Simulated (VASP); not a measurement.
Level of theory: PBEsol GGA, VASP's PBE PAW potentials (set 64) (plane waves; VASP).

A VASP calculation is set up with these files.

### KPOINTS
```
Automatic mesh
0
Gamma
7 7 1
0 0 0
```

**POSCAR**
```
HfO2(111) slab
1
    3.5503446550     0.0000000000     0.0000000000
   -1.7751723275     3.0746890736     0.0000000000
    0.0000000000     0.0000000000    26.4210065816
O Hf
8 4
Direct
  0.3333330000   0.6666670000   0.3070226359
  0.0000000000   0.0000000000   0.4168725346
  0.6666670000   0.3333330000   0.3641403369
  0.6666670000   0.3333330000   0.5278801281
  0.3333330000   0.6666670000   0.4721198719
  0.3333330000   0.6666670000   0.6358596631
  0.0000000000   0.0000000000   0.5831274654
  0.6666670000   0.3333330000   0.6929773641
  0.0000000000   0.0000000000   0.3367037065
  0.6666670000   0.3333330000   0.4446632140
  0.3333330000   0.6666670000   0.5553367860
  0.0000000000   0.0000000000   0.6632962935
```

**INCAR**
```
ISMEAR = 0   # Gaussian
NELMIN = 4
SYSTEM = HfO2(111) slab
LCHARG = .FALSE.
LDIPOL = .TRUE.
LMAXMIX = 6   # l cut-off of mixed one-centre charges
GGA = PS
LASPH = .TRUE.
LREAL = .FALSE.
DIPOL = 0.5 0.5 0.5
LWAVE = .FALSE.
ALGO = Normal   # blocked Davidson
PREC = Normal
SIGMA = 0.05   # width (eV)
LVHAR = .TRUE.
IDIPOL = 3
EDIFF = 1E-6   # SCF stop (eV)
NELM = 100   # most electronic steps
LORBIT = 11
ENCUT = 450   # plane-wave cut-off (eV)
```

POTCAR, in this order: O Hf_pv (PBE.64 set). Program: vasp_std. Read from the step before: WAVECAR.

Problem. What will the output report for the number of irreducible k-points (NKPTS), largest plane-wave count, number of space-group operations, FFT grid (NGX, NGY, NGZ)?

Solution. 
```yaml
number of irreducible k-points (NKPTS): 8
largest_plane_wave_count: 6278
number_of_space_group_operations: 12
FFT grid (NGX, NGY, NGZ): 18 × 18 × 140
```

The cell is a thin slab with vacuum, built from HfO2 (fluorite, the high-temperature cubic form, which is unstable at 0 K; the monoclinic form is the stable one): (111) face.
